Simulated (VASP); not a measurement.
Data:

```
CELL_PARAMETERS angstrom
      2.95505     0.00000     0.00000
      0.00000     2.95505     0.00000
      0.00000     0.00000     2.95505
ATOMIC_POSITIONS crystal
  Ti 0.00000 0.00000 0.00000
  Co 0.50000 0.50000 0.50000
```

The numbers are results of PBE GGA, VASP's PBE PAW potentials (set 64) (plane waves; VASP), not measurements. Numerical set-up: 300 eV cut-off, 8×8×8 Γ-centred mesh, Gaussian smearing of 0.10 eV, potentials Ti_sv Co.

At this cut-off the stress carries a Pulay error, which pulls relaxed volumes low. The run has a spin-polarised start.

Question: Estimate the cell moment, energy per atom (σ→0), pressure, band gap (on the k-mesh) with the smallest direct gap where there is one.

Answer: 
| Property | Result |
|---|---|
| band gap (on the k-mesh) | none (metal, semimetal or under 0.01 eV) |
| cell moment | 0.36 μB |
| energy per atom (σ→0) | -7.811 eV/atom |
| pressure | 3.11 GPa |

Question: Give the moment on each site (PAW-sphere projection).

Answer: 
```tsv
site	moment (μB)
Ti1	-0.04
Co2	0.43
```

Total energies compare only between runs with the same potentials, cut-off and functional.

The structure comes from a computed database's TiCo entry; how it stands against other phases isn't given here. The cell was not relaxed at this level.
